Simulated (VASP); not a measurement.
Method: PBE GGA, VASP's PBE PAW potentials (set 64) (plane waves; VASP 6.6.1).

VASP ran on this input.

**POSCAR**
```
ZrB2
1.0
  1.5664018003  -2.7130879998   0.0000000000
  1.5664018003   2.7130879998   0.0000000000
  0.0000000000   0.0000000000   3.4918993196
Zr B
1 2
Cart
  0.0000000000   0.0000000000   3.4918993196
  1.5664018003   0.9043644753   1.7459496598
  1.5664018003  -0.9043644753   1.7459496598
```

**INCAR**
```
SYSTEM  =  ZrB2
PREC  =  Accurate; ENCUT  =  620; LREAL  =  F
LASPH  =  T
EDIFF  =  1E-6; NELM  =  100; ALGO  =  Normal
LMAXMIX  =  4
ISMEAR  =  1; SIGMA  =  0.1
GGA  =  PE
IBRION  =  2; NSW  =  40; ISIF  =  3
EDIFFG  =  -0.02; PSTRESS  =  100
LWAVE  =  F; LCHARG  =  F
```

**KPOINTS**
```
K-points
0
Gamma
 11 11 9
0 0 0
```

POTCAR, in this order: Zr_sv B (PBE.64 set). Program: vasp_std.

Output

OSZICAR:
```
       N       E                     dE             d eps       ncg     rms          rms(c)
DAV:   1     0.129782543016E+03    0.12978E+03   -0.11155E+04  2080   0.160E+03
DAV:   2    -0.211255666983E+02   -0.15091E+03   -0.14501E+03  2438   0.367E+02
DAV:   3    -0.275214258856E+02   -0.63959E+01   -0.63143E+01  3391   0.666E+01
DAV:   4    -0.276774221267E+02   -0.15600E+00   -0.15595E+00  2695   0.951E+00
DAV:   5    -0.276805071855E+02   -0.30851E-02   -0.30850E-02  3202   0.114E+00    0.234E+01
DAV:   6    -0.249878593845E+02    0.26926E+01   -0.76808E+00  2500   0.203E+01    0.963E+00
DAV:   7    -0.249488756821E+02    0.38984E-01   -0.96358E-01  3178   0.654E+00    0.328E+00
DAV:   8    -0.249506605562E+02   -0.17849E-02   -0.11351E-01  2509   0.320E+00    0.855E-01
DAV:   9    -0.249472518673E+02    0.34087E-02   -0.19355E-02  2600   0.118E+00    0.149E-01
DAV:  10    -0.249471982790E+02    0.53588E-04   -0.89948E-04  2690   0.284E-01    0.447E-02
DAV:  11    -0.249472094654E+02   -0.11186E-04   -0.30195E-05  2777   0.651E-02    0.149E-02
DAV:  12    -0.249472096306E+02   -0.16526E-06   -0.23759E-06  2071   0.175E-02
   1 F= -.23094752E+02 E0= -.23094767E+02  d E =-.230948E+02
```

File OUTCAR:
```
------------------------ aborting loop because EDIFF is reached ----------------------------------------
  FORCE on cell =-STRESS in cart. coord.  units (eV):
  Direction    XX          YY          ZZ          XY          YZ          ZX
  --------------------------------------------------------------------------------------
  Total        1.8688388      1.8688395      1.8680191      0.0000000      0.0000000     -0.0000000
  in kB      100.8843177    100.8843547    100.8400664      0.0000000      0.0000000     -0.0000000
  external PRESSURE =       0.8695796 kB  Pullay stress =     100.0000000 kB
  volume of cell :       29.68
      direct lattice vectors                 reciprocal lattice vectors
     1.566401800 -2.713088000  0.000000000     0.319202902 -0.184291848  0.000000000
     1.566401800  2.713088000  0.000000000     0.319202902  0.184291848  0.000000000
     0.000000000  0.000000000  3.491899320     0.000000000  0.000000000  0.286377100
 POSITION                                       TOTAL-FORCE (eV/Angst)
 -----------------------------------------------------------------------------------
      0.00000      0.00000      0.00000        -0.000000     -0.000000     -0.000000
      1.56640      0.90436      1.74595        -0.000000     -0.000000     -0.000000
      1.56640     -0.90436      1.74595         0.000000      0.000000      0.000000
 -----------------------------------------------------------------------------------
    total drift:                                0.000000      0.000000      0.000000
  FREE ENERGIE OF THE ION-ELECTRON SYSTEM (eV)
  ---------------------------------------------------
  free  energy   TOTEN  =       -24.9472096306 eV

  energy  without entropy=      -24.9472540531  energy(sigma->0) =      -24.94722444
  enthalpy is  TOTEN    =       -23.0947524388 eV   P V=        1.8524571918

 reached required accuracy - stopping structural energy minimisation
```
(Selected blocks of OUTCAR.)

OUTCAR:
```
 val. band max:       10.7193530294   @ k =   0.0000   0.0000   0.2222

 cond. band min:      10.8688496605   @ k =   0.2727   0.1818   0.0000


 Fermi energy:        10.8404818333

 k-point     1 :       0.0000    0.0000    0.0000
  band No.  band energies     occupation
      1     -37.6002      2.00000
      2     -15.8091      2.00000
      3     -15.1992      2.00000
      4     -15.1992      2.00000
      5      -1.9721      2.00000
      6       8.2210      2.00000
      7       8.2210      2.00000
      8       8.2564      2.00000
      9       8.5916      2.00000
     10      14.4819      0.00000
     11      14.4819      0.00000
     12      15.2766      0.00000
     13      15.2766      0.00000

 k-point     2 :       0.0909   -0.0000    0.0000
  band No.  band energies     occupation
      1     -37.5896      2.00000
      2     -15.7936      2.00000
      3     -15.2898      2.00000
      4     -15.2187      2.00000
      5      -1.8009      2.00000
      6       7.7418      2.00000
      7       8.2293      2.00000
      8       8.3952      2.00000
      9       8.4204      2.00000
     10      14.3185      0.00000
     11      14.3724      0.00000
     12      14.6860      0.00000
     13      14.7515      0.00000

 k-point     3 :       0.1818    0.0000    0.0000
  band No.  band energies     occupation
      1     -37.5611      2.00000
      2     -15.7518      2.00000
      3     -15.5260      2.00000
      4     -15.2706      2.00000
      5      -1.3126      2.00000
      6       6.6419      2.00000
      7       7.9483      2.00000
      8       8.2075      2.00000
      9       8.7596      2.00000
     10      13.3229      0.00000
     11      14.0973      0.00000
     12      14.3677      0.00000
     13      15.0451      0.00000

 k-point     4 :       0.2727   -0.0000    0.0000
  band No.  band energies     occupation
      1     -37.5235      2.00000
      2     -15.8220      2.00000
      3     -15.6963      2.00000
...
```

The compound is ZrB2 in the AlB2 type structure. It was relaxed first under an external pressure of 10 GPa. ZrB2 is a semimetal: the small gap between the printed band edges is an artefact of the finite k-mesh, which misses the band crossings.
